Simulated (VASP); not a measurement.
**RbMgF3 (strained cubic perovskite): a r²SCAN single-point calculation in VASP**

INCAR

```
ALGO = Normal
LREAL = .FALSE.
NSW = 0
ISMEAR = 0
ENCUT = 520
NBANDS = 24
EDIFF = 1E-7
LCHARG = .FALSE.
LASPH = .TRUE.
NELM = 120
METAGGA = R2SCAN
ISIF = 2
LWAVE = .FALSE.
SIGMA = 0.01
IBRION = -1
PREC = Accurate
```

KPOINTS

```
KPOINTS created by Atomic Simulation Environment
0
Gamma
6 6 6
0 0 0
```

KPOINTS_OPT

```
special points
4
Reciprocal
0.0000000000 0.0000000000 0.0000000000 1
0.0000000000 0.5000000000 0.0000000000 1
0.5000000000 0.5000000000 0.0000000000 1
0.5000000000 0.5000000000 0.5000000000 1
```

POSCAR

```
Rb Mg F
 1.0000000000000000
     4.2217583882999996    0.0000000000000000    0.0000000000000000
     0.0000000000000000    4.2217583882999996    0.0000000000000000
     0.0000000000000000    0.0000000000000000    3.9583621009000001
 Rb  Mg  F
   1   1   3
Cartesian
  0.0000000000000000  0.0000000000000000  0.0000000000000000
  2.1108791941499998  2.1108791941499998  1.9791810504499996
  2.1108791941499998  2.1108791941499998  0.0000000000000000
  2.1108791941499998  0.0000000000000000  1.9791810504499996
  0.0000000000000000  2.1108791941499998  1.9791810504499996
```

VASP ran with the recommended PBE PAW datasets (32 valence electrons in the cell).

Command

```
mpirun -np 1 vasp_std
```

OSZICAR

```
N       E                     dE             d eps       ncg     rms          rms(c)
DAV:   1     0.149625610306E+03    0.14963E+03   -0.17750E+04  1928   0.130E+03
DAV:   2    -0.479688750778E+02   -0.19759E+03   -0.18981E+03  2504   0.289E+02
DAV:   3    -0.570633125137E+02   -0.90944E+01   -0.90526E+01  2584   0.588E+01
DAV:   4    -0.572743250517E+02   -0.21101E+00   -0.21098E+00  2440   0.756E+00
DAV:   5    -0.572775221675E+02   -0.31971E-02   -0.31971E-02  2584   0.698E-01    0.812E+00
DAV:   6    -0.450050186369E+02    0.12273E+02   -0.36092E+00  2560   0.161E+01    0.360E+00
DAV:   7    -0.450165833376E+02   -0.11565E-01   -0.14176E+00  2336   0.844E+00    0.241E+00
DAV:   8    -0.450524087369E+02   -0.35825E-01   -0.34131E-01  2240   0.450E+00    0.961E-01
DAV:   9    -0.450384482282E+02    0.13961E-01   -0.17477E-01  2352   0.287E+00    0.425E-01
DAV:  10    -0.450359499347E+02    0.24983E-02   -0.15549E-02  2264   0.955E-01    0.743E-02
DAV:  11    -0.450361699108E+02   -0.21998E-03   -0.44348E-04  2120   0.181E-01    0.344E-02
DAV:  12    -0.450361608593E+02    0.90516E-05   -0.57109E-05  2456   0.523E-02    0.400E-03
DAV:  13    -0.450361604482E+02    0.41107E-06   -0.89515E-07  2344   0.689E-03    0.396E-03
DAV:  14    -0.450361599992E+02    0.44902E-06   -0.16647E-06  2400   0.914E-03    0.197E-03
DAV:  15    -0.450361598717E+02    0.12743E-06   -0.64896E-08  1400   0.204E-03    0.915E-04
DAV:  16    -0.450361598669E+02    0.48403E-08   -0.17574E-08  1376   0.101E-03
   1 F= -.45036160E+02 E0= -.45036160E+02  d E =-.116410E-16
       N       E                     dE             ncg
DAV:   1     0.223920803658E+04   -0.34125E+04      192
DAV:   2     0.144205289030E+04   -0.79716E+03      256
DAV:   3     0.140735070800E+04   -0.34702E+02      240
DAV:   4     0.140655992972E+04   -0.79078E+00      272
DAV:   5     0.140655678941E+04   -0.31403E-02      232
DAV:   6     0.140655673348E+04   -0.55922E-04      280
DAV:   7     0.140655673340E+04   -0.83914E-07      216
```

From OUTCAR

```
k-points           NKPTS =     40   k-points in BZ     NKDIM =     40   number of bands    NBANDS=     24

   NELECT =      32.0000    total number of electrons

   dimension x,y,z NGX =    32 NGY =   32 NGZ =   30
   dimension x,y,z NGXF=    64 NGYF=   64 NGZF=   60

  energy-cutoff  :      520.00
  volume of cell :       70.55
      direct lattice vectors                 reciprocal lattice vectors
     4.221758388  0.000000000  0.000000000     0.236868127  0.000000000  0.000000000
     0.000000000  4.221758388  0.000000000     0.000000000  0.236868127  0.000000000
     0.000000000  0.000000000  3.958362101     0.000000000  0.000000000  0.252629743

 k-points in reciprocal lattice and weights: KPOINTS created by Atomic Simulation Env
   0.00000000  0.00000000  0.00000000       0.005
   0.16666667  0.00000000  0.00000000       0.019
   0.33333333  0.00000000  0.00000000       0.019
   0.50000000  0.00000000  0.00000000       0.009
   0.16666667  0.16666667  0.00000000       0.019
   0.33333333  0.16666667  0.00000000       0.037
   0.50000000  0.16666667  0.00000000       0.019
   0.33333333  0.33333333  0.00000000       0.019
   ...

 E-fermi :  -2.2942

 k-point     1 :       0.0000    0.0000    0.0000
  band No.  band energies     occupation
      1     -25.2048      2.00000
      2     -23.3450      2.00000
      3     -22.8218      2.00000
      4     -22.7293      2.00000
      5      -8.7892      2.00000
      6      -8.7892      2.00000
      7      -8.6565      2.00000
      8      -4.6067      2.00000
      9      -4.3510      2.00000
     10      -4.3510      2.00000
     11      -2.9715      2.00000
     12      -2.9715      2.00000
     13      -2.8032      2.00000
     14      -2.5480      2.00000
     15      -2.5480      2.00000
     16      -2.5185      2.00000
     17       5.4650      0.00000
     18       7.9443      0.00000
     19       8.2608      0.00000
     20      10.4336      0.00000
     21      11.0689      0.00000
     22      11.0689      0.00000
     23      12.0527      0.00000
     24      14.5894      0.00000

 k-point     2 :       0.1667    0.0000    0.0000
  band No.  band energies     occupation
      1     -25.1815      2.00000
      2     -23.3536      2.00000
      3     -22.8211      2.00000
      4     -22.7470      2.00000
      5      -8.7692      2.00000
      6      -8.7594      2.00000
      7      -8.6280      2.00000
      8      -4.6043      2.00000
      9      -4.3738      2.00000
     10      -4.3394      2.00000
     11      -3.0414      2.00000
     12      -2.9832      2.00000
     13      -2.8406      2.00000
     14      -2.7656      2.00000
     15      -2.5991      2.00000
     16      -2.5730      2.00000
     17       5.9337      0.00000
     18       8.1909      0.00000
     19       8.5731      0.00000
     20      10.5578      0.00000
     21      11.2167      0.00000
     22      11.2237      0.00000
     23      11.9754      0.00000
     24      14.6627      0.00000

 k-point     3 :       0.3333    0.0000    0.0000
  band No.  band energies     occupation
      1     -25.1328      2.00000
      2     -23.3749      2.00000
      3     -22.8172      2.00000
      4     -22.7813      2.00000
      5      -8.7285      2.00000
      6      -8.6976      2.00000
      7      -8.5693      2.00000
      8      -4.6059      2.00000
      9      -4.4310      2.00000
     10      -4.2573      2.00000
     11      -3.3553      2.00000
     12      -3.0517      2.00000
     13      -2.9685      2.00000
     14      -2.8860      2.00000
     15      -2.7278      2.00000
     16      -2.7045      2.00000
     17       7.0734      0.00000
     18       8.6991      0.00000
     19       9.0444      0.00000
     20      10.7999      0.00000
     21      11.5334      0.00000
     22      11.5771      0.00000
     23      12.0168      0.00000
     24      14.8337      0.00000

 k-point     4 :       0.5000    0.0000    0.0000
  band No.  band energies     occupation
      1     -25.1073      2.00000
      2     -23.3883      2.00000
      3     -22.8075      2.00000
      4     -22.8048      2.00000
      5      -8.7077      2.00000
      6      -8.6655      2.00000
      7      -8.5389      2.00000
      8      -4.6104      2.00000
      9      -4.4655      2.00000
     10      -4.1300      2.00000
     11      -3.6614      2.00000
     12      -3.1179      2.00000
     13      -2.8753      2.00000
     14      -2.8721      2.00000
     15      -2.8578      2.00000
     16      -2.8173      2.00000
     17       8.2224      0.00000
     18       8.4943      0.00000
     19       9.0227      0.00000
     20      10.9174      0.00000
     21      11.6883      0.00000
     22      11.8109      0.00000
     23      13.1523      0.00000
     24      13.6198      0.00000

 k-point     5 :       0.1667    0.1667    0.0000
  band No.  band energies     occupation
      1     -25.1603      2.00000
      2     -23.3555      2.00000
      3     -22.8223      2.00000
      4     -22.7643      2.00000
      5      -8.7944      2.00000
      6      -8.7135      2.00000
      7      -8.6008      2.00000
      8      -4.5916      2.00000
      9      -4.5545      2.00000
     10      -4.1443      2.00000
     11      -3.1159      2.00000
     12      -3.0284      2.00000
     13      -2.9570      2.00000
     14      -2.8835      2.00000
     15      -2.6306      2.00000
     16      -2.5618      2.00000
     17       6.3519      0.00000
     18       8.4127      0.00000
     19       8.8982      0.00000
     20      10.5809      0.00000
     21      11.2549      0.00000
     22      11.4380      0.00000
     23      12.0038      0.00000
     24      14.0262      0.00000

 k-point     6 :       0.3333    0.1667    0.0000
  band No.  band energies     occupation
      1     -25.1165      2.00000
      2     -23.3631      2.00000
      3     -22.8245      2.00000
      4     -22.7990      2.00000
      5      -8.7764      2.00000
      6      -8.6915      2.00000
      7      -8.5447      2.00000
      8      -4.6515      2.00000
      9      -4.5700      2.00000
     10      -3.9821      2.00000
     11      -3.4558      2.00000
     12      -3.2157      2.00000
     13      -2.9421      2.00000
     14      -2.9387      2.00000
     15      -2.7687      2.00000
     16      -2.6164      2.00000
     17       7.3928      0.00000
     18       8.8649      0.00000
     19       9.4068      0.00000
     20      10.6661      0.00000
     21      11.5043      0.00000
     22      11.7197      0.00000
     23      12.1612      0.00000
     24      13.8070      0.00000

 k-point     7 :       0.5000    0.1667    0.0000
  band No.  band energies     occupation
      1     -25.0936      2.00000
      2     -23.3689      2.00000
      3     -22.8206      2.00000
      4     -22.8201      2.00000
      5      -8.7396      2.00000
      6      -8.7091      2.00000
      7      -8.5157      2.00000
      8      -4.6574      2.00000
      9      -4.5620      2.00000
     10      -3.8881      2.00000
     11      -3.7080      2.00000
     12      -3.2555      2.00000
     13      -2.9219      2.00000
     14      -2.9184      2.00000
     15      -2.8844      2.00000
     16      -2.6726      2.00000
     17       8.5553      0.00000
     18       8.5890      0.00000
     19       9.3388      0.00000
     20      10.8064      0.00000
     21      11.7086      0.00000
     22      11.7993      0.00000
     23      13.1359      0.00000
     24      13.7525      0.00000

 k-point     8 :       0.3333    0.3333    0.0000
  band No.  band energies     occupation
      1     -25.0829      2.00000
      2     -23.3392      2.00000
      3     -22.8419      2.00000
      4     -22.8337      2.00000
      5      -8.8163      2.00000
      6      -8.7358      2.00000
      7      -8.4940      2.00000
      8      -4.8170      2.00000
      9      -4.4933      2.00000
     10      -3.7467      2.00000
     11      -3.6805      2.00000
     12      -3.2464      2.00000
     13      -3.0386      2.00000
     14      -2.9947      2.00000
     15      -2.9171      2.00000
     16      -2.5076      2.00000
     17       8.1501      0.00000
     18       9.1591      0.00000
     19      10.3279      0.00000
     20      10.4301      0.00000
     21      11.6081      0.00000
     22      11.8270      0.00000
     23      12.4921      0.00000
     24      13.0958      0.00000

 ...

  Total       -2.3321794     -2.3321794     -0.2383417      0.0000000      0.0000000      0.0000000
  in kB      -52.9627174    -52.9627174     -5.4126305      0.0000000      0.0000000      0.0000000
  external PRESSURE =     -37.1126884 kB  Pullay stress =       0.0000000 kB

 POSITION                                       TOTAL-FORCE (eV/Angst)
 -----------------------------------------------------------------------------------
      0.00000      0.00000      0.00000         0.000000      0.000000      0.000000
      2.11088      2.11088      1.97918         0.000000      0.000000      0.000000
      2.11088      2.11088      0.00000         0.000000      0.000000      0.000000
      2.11088      0.00000      1.97918         0.000000      0.000000      0.000000
      0.00000      2.11088      1.97918         0.000000      0.000000      0.000000
 -----------------------------------------------------------------------------------
    total drift:                                0.000000     -0.000000     -0.000000

  FREE ENERGIE OF THE ION-ELECTRON SYSTEM (eV)
  ---------------------------------------------------
  free  energy   TOTEN  =       -45.0361598669 eV

  energy  without entropy=      -45.0361598669  energy(sigma->0) =      -45.03615987
```

```
gap between bands v and c : 7.81 eV
least direct gap          : 7.98 eV
pressure                  : -3.7 GPa
```

Band v is the last that the valence electrons fill when counted band by band, and c is the next.

The run took about 2.5 min on one core of a shared host (Intel Xeon Platinum 8488C) and held 0.23 GiB at most.
